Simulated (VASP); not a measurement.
**MgSe in VASP 6.6.1, single-point calculation**

INCAR

```
SIGMA = 0.02
NSW = 0
PREC = Accurate
LASPH = .TRUE.
NELM = 57
IBRION = -1
NBANDS = 11
GGA = PE
LCHARG = .FALSE.
ENCUT = 35
LWAVE = .FALSE.
LREAL = .FALSE.
ISIF = 2
EDIFF = 1E-7
ISMEAR = -1
```

KPOINTS

```
KPOINTS created by Atomic Simulation Environment
0
Gamma
8 8 8
0 0 0
```

POSCAR

```
Mg Se
 1.0000000000000000
    -0.0000000000000000    2.9735414862069010    2.9735414862069010
     2.9735414862069010    0.0000000000000000    2.9735414862069010
     2.9735414862069010    2.9735414862069010    0.0000000000000000
 Mg  Se
   1   1
Cartesian
  0.0000000000000000  0.0000000000000000 -0.0000000000000000
  1.4867707431034505  1.4867707431034505  1.4867707431034505
```

The recommended PBE PAW datasets give the neutral cell 8 valence electrons.

Command

```
mpirun -np 1 vasp_std
```

OSZICAR

```
N       E                     dE             d eps       ncg     rms          rms(c)
DAV:   1    -0.152461959230E+02   -0.15246E+02   -0.66075E+02   674   0.719E+01
DAV:   2    -0.186482380172E+02   -0.34020E+01   -0.33417E+01   686   0.212E+01
DAV:   3    -0.186811355949E+02   -0.32898E-01   -0.32883E-01   728   0.196E+00
DAV:   4    -0.186813482173E+02   -0.21262E-03   -0.21262E-03   656   0.134E-01
DAV:   5    -0.186813503189E+02   -0.21016E-05   -0.21011E-05   642   0.113E-02    0.733E+01
```

Standard output (part)

```
POSCAR found type information on POSCAR MgSe
 POSCAR found :  2 types and       2 ions
 LDA part: xc-table for (Slater+PW92), standard interpolation
 POSCAR, INCAR and KPOINTS ok, starting setup
 WAVECAR not read
 entering main loop
|     EEEEEEE  RRRRRR   RRRRRR   OOOOOOO  RRRRRR      ###     ###     ###     |
|     E        R     R  R     R  O     O  R     R     ###     ###     ###     |
|     E        R     R  R     R  O     O  R     R     ###     ###     ###     |
|     EEEEE    RRRRRR   RRRRRR   O     O  RRRRRR       #       #       #      |
|     E        R    R   R    R   O     O  R    R      ###     ###     ###     |
|     EEEEEEE  R     R  R     R  OOOOOOO  R     R     ###     ###     ###     |
|     EDDAV: Call to ZHEGV failed. Returncode = 1 2 16                        |
|       ---->  I REFUSE TO CONTINUE WITH THIS SICK JOB ... BYE!!! <----       |
```

VASP stopped with an error.

Why shouldn't this run be trusted?

Cutoff far too low. VASP stopped with an error.

Timing: the VASP run behind this (2 atoms in its input) lasted 1.3 s of wall time on one MPI rank of Intel Xeon Platinum 8488C. The host was shared with other jobs, which can slow a run.
